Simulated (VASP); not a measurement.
# Ti (space group Fm-3m): computed properties

Computed with SCAN meta-GGA, VASP's PBE PAW potentials (set 64) (plane waves; VASP 6.6.1).

- space group: Fm-3m (225)
- cell: a = b = c = 4.1066 Å, α = β = γ = 90.00°
- volume per atom: 17.31 Å³/atom
- band gap (over mesh and band path): none (metal, semimetal or under 0.01 eV)
- density: 4.59 g/cm³

```cif
data_Ti
_chemical_formula_sum 'Ti1'
_space_group_name_H-M_alt 'P 1'
_space_group_IT_number 1
_cell_length_a 2.90380
_cell_length_b 2.90380
_cell_length_c 2.90380
_cell_angle_alpha 60.000
_cell_angle_beta 60.000
_cell_angle_gamma 60.000
loop_
_space_group_symop_operation_xyz
  'x, y, z'
loop_
_atom_site_label
_atom_site_type_symbol
_atom_site_fract_x
_atom_site_fract_y
_atom_site_fract_z
_atom_site_occupancy
Ti1 Ti 0.00000 0.00000 0.00000 1
```

The structure comes from a measured Ti entry (Fm-3m) of the Crystallography Open Database, whose conditions weren't checked. It was relaxed first. Symmetry was kept, so distortions that lower it aren't found.
